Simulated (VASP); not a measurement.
A run of VASP 6.6.1 is set up as follows.

Contents of INCAR:

```
SYSTEM = Ge5Br
PREC = Accurate ; ENCUT = 520
EDIFF = 1E-6 ; ISMEAR = 0
SIGMA = 0.03 ; LREAL = .False.
LASPH = .True. ; NELM = 80
ALGO = Fast ; ISIF = 2
LWAVE = .False. ; LCHARG = .True.
LDIPOL = .True. ; IDIPOL = 3
DIPOL = 0.5 0.5 0.500 ; GGA = PS
LVHAR = .True. ; LVACPOTAV = .True.
KPAR = 4
```

KPOINTS

```
Automatic mesh
0
Gamma
  7 7 1
  0 0 0
```

Contents of POSCAR:

```
Ge5Br                                   
1.0
    4.0125481200      0.0000000000      0.0000000000
   -2.0062741100      3.4749685900      0.0000000000
    0.0000000000      0.0000000000     32.6039498500
  Ge              Br            
    10     2
Direct
     0.0000000000000000    0.0000000000000000    0.2875526228655154
     0.6666669999999968    0.3333330000000032    0.3115826172947911
     0.6666669999999968    0.3333330000000032    0.3870442140636730
     0.3333330000000032    0.6666669999999968    0.4121938440685533
     0.3333330000000032    0.6666669999999968    0.4875000271076563
     0.0000000000000000    0.0000000000000000    0.5124999728923434
     0.0000000000000000    0.0000000000000000    0.5878092259314450
     0.6666669999999968    0.3333330000000032    0.6129588459363244
     0.6666669999999968    0.3333330000000032    0.6884173827052089
     0.3333330000000032    0.6666669999999968    0.7124473771344844
     0.3333330000000032    0.6666669999999968    0.7833910061692494
     0.0000000000000000    0.0000000000000000    0.2166089938307508
```

Potentials or basis: VASP PAW PBE potentials, release 64 (Ge_d, Br).

Command:

```bash
$ cat potpaw_PBE.64/Ge_d/POTCAR potpaw_PBE.64/Br/POTCAR > POTCAR
$ mpirun -np 4 vasp_std > vasp.out
```

Problem. What does it give for the ionisation potential of the upper face?

Solution. 5.38 eV.

Problem. Predict the band gap on the k mesh.

Solution. 0.15 eV, direct.

Problem. Estimate the largest force.

Solution. 0.012 eV/Å.

Forces in eV/Å, atoms in the order of the input:
```
Ge   0.000  0.000  0.005
Ge   0.000  0.000  0.007
Ge   0.000  0.000 -0.012
Ge   0.000  0.000  0.000
Ge   0.000  0.000 -0.001
Ge   0.000  0.000  0.001
Ge   0.000  0.000  0.000
Ge   0.000  0.000  0.012
Ge   0.000  0.000 -0.007
Ge   0.000  0.000 -0.005
Br   0.000  0.000 -0.008
Br   0.000  0.000  0.008
```

Caveat: the PAW data sets were made with another functional, which shifts forces and pressure a little. A hybrid or GW would open this gap; PBEsol tends to underestimate it.

The VASP run behind this took 2.2 min of wall time on 4 MPI ranks of Intel Xeon 6975P-C (Granite Rapids). The host was shared with other jobs.
